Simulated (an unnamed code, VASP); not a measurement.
**SiCCl2: VASP beside the unnamed code**

```xyz
8
Lattice="3.2496 0.0000 0.0000 -1.6248 2.8143 0.0000 0.0000 0.0000 26.3390" Properties=species:S:1:pos:R:3 pbc="T T T"
C     0.0000    1.8762    7.0885
C    -1.6248    3.7524   14.6679
Si    1.6248    0.9381    6.5411
Si    0.0000    2.8143   14.1206
Cl    0.0000    1.8762    8.9195
Cl    1.6248    0.9381    4.5000
Cl   -1.6248    3.7524   16.4990
Cl    0.0000    2.8143   12.0795
```

Alike in both runs: task single point; functional PBE; dispersion D3(BJ); k mesh 9 × 9 × 1; occupations gaussian, width 0.05 eV; no spin polarisation.

|  | VASP | unnamed code |
| --- | --- | --- |
| version | VASP 6.6.1 | unnamed code |
| potentials or method | VASP PAW PBE potentials, release 64 (C, Si, Cl) | scalar-relativistic, plane waves, PAW |
| plane-wave cutoff (eV) | 520 | 420 |
| valence electrons in the cell | 44 | 44 |

```tsv
	VASP	unnamed code	unnamed code less VASP
gap on the k mesh at the Fermi level (eV)	2.01	1.99	-0.022
least direct gap on the mesh (eV)	2.01	1.99	-0.022
rms of the force components (eV/Å)	0.042	0.009	-0.0324
```

The functional is the same, so the differences come from potentials, cutoffs and numerics.

Cost of the runs:

- unnamed code: 22 s of wall time on 1 thread of an Arm Neoverse V1, started by `dft run input.yaml --threads 1 --pin off --max-ram 3072MiB --backend cpu --events-out ev --progress --plain --runs-dir out`.

Each time is that of a single run on a host shared with other jobs, which can slow it. A run may also have computed things that aren't shown. The unnamed code was a development build.
